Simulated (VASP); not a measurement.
VASP runs on AlP (zinc blende) share one base input (PBE GGA, plane waves, VASP's PBE PAW potentials (set 64)) and change the settings named in each case.

POSCAR:
```
AlP
1
    0.0000000000     2.7300000000     2.7300000000
    2.7300000000     0.0000000000     2.7300000000
    2.7300000000     2.7300000000     0.0000000000
Al P
1 1
Direct
  0.0000000000   0.0000000000   0.0000000000
  0.2500000000   0.2500000000   0.2500000000
```

**KPOINTS**
```
K-points
0
Gamma
 8 8 8
0 0 0
```

**INCAR**
```
LCHARG  =  F
SYSTEM  =  AlP
ENCUT  =  400   ! plane-wave cut-off (eV)
LREAL  =  F   ! projection in real space or not
ISIF  =  2   ! forces and stress, cell fixed
ALGO  =  Normal   ! blocked Davidson
SIGMA  =  0.05   ! width (eV)
PREC  =  Accurate
LASPH  =  T   ! aspherical one-centre terms
LWAVE  =  F
EDIFF  =  1E-6   ! SCF stop (eV)
ISMEAR  =  0   ! Gaussian
GGA  =  PE
NELM  =  100   ! most electronic steps
```

POTCAR, in this order: Al P (PBE.64 set). Program: vasp_std.

| change | pressure (GPa) | electronic steps |
|---|---|---|
| base run | 2.18 | 13 |
| AMIX = 0.6, BMIX = 0.0001, IMIX = 1 | 2.18 | 13 |
| AMIX = 1.0, BMIX = 0.0001, IMIX = 4 | 2.19 | 12 |
| AMIX = 0.6, BMIX = 0.0001, IMIX = 4 | 2.18 | 11 |
| AMIX = 0.1, BMIX = 0.0001, IMIX = 1 | 2.33 | 30 |
| AMIX = 0.2, BMIX = 3.0, IMIX = 1 | 2.22 | 74 |

The compound is AlP in the zinc blende structure. The cell was not relaxed at this level. Mixing settings don't change the self-consistent pressure: the higher values under slow linear mixing (2.33 and 2.22 GPa) come from runs that met the energy threshold before the density had fully settled.
